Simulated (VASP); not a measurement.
A convergence study with VASP on CdSe (zinc blende): one setting is varied, all else stays as given below, so the limit is that of these other settings. ε∞ is the independent-particle value. The 7×7×7 Γ-centred mesh gives the small PBE gap at Γ too much weight, so ε∞ itself is much too high here and not converged in k-points; only its change with the number of bands is studied.

```
CdSe
1.0
    0.00000     3.02500     3.02500
    3.02500     0.00000     3.02500
    3.02500     3.02500     0.00000
Cd Se
1 1
Direct
  0.00000   0.00000   0.00000
  0.25000   0.25000   0.25000
```

All values below come from PBE GGA, VASP's PBE PAW potentials (set 64) (plane waves; VASP 6.6.1). The tightest run used: 550 eV cut-off, 7×7×7 Γ-centred mesh, Gaussian smearing of 0.050 eV, potentials Cd Se.

Problem. The settings run are NBANDS = 10; NBANDS = 11; NBANDS = 13; NBANDS = 17; NBANDS = 25; NBANDS = 41; NBANDS = 73; NBANDS = 137. From which on does the mean ε∞ stay within 0.3  of the tightest run?

Solution. From NBANDS = 17 on: it is off by 0.15 there and by no more than 0.3 in any finer run, while NBANDS = 13 is off by 0.37.
```
setting       mean ε∞  bands  difference judged ()
------------  -------  -----  --------------------
NBANDS = 10     10.49     10                  2.18
NBANDS = 11     11.54     11                  1.13
NBANDS = 13     12.30     13                  0.37
NBANDS = 17     12.52     17                  0.15
NBANDS = 25     12.59     25                  0.08
NBANDS = 41     12.64     41                  0.03
NBANDS = 73     12.70     73                  0.03
NBANDS = 137    12.67    137                  0.00
```

Left out are rungs that failed or repeat a setting and relaxations that didn't move; long series are thinned to 24 rows.

The compound is CdSe in the zinc blende structure, whereas wurtzite is the usual form. The cell was not relaxed at this level.
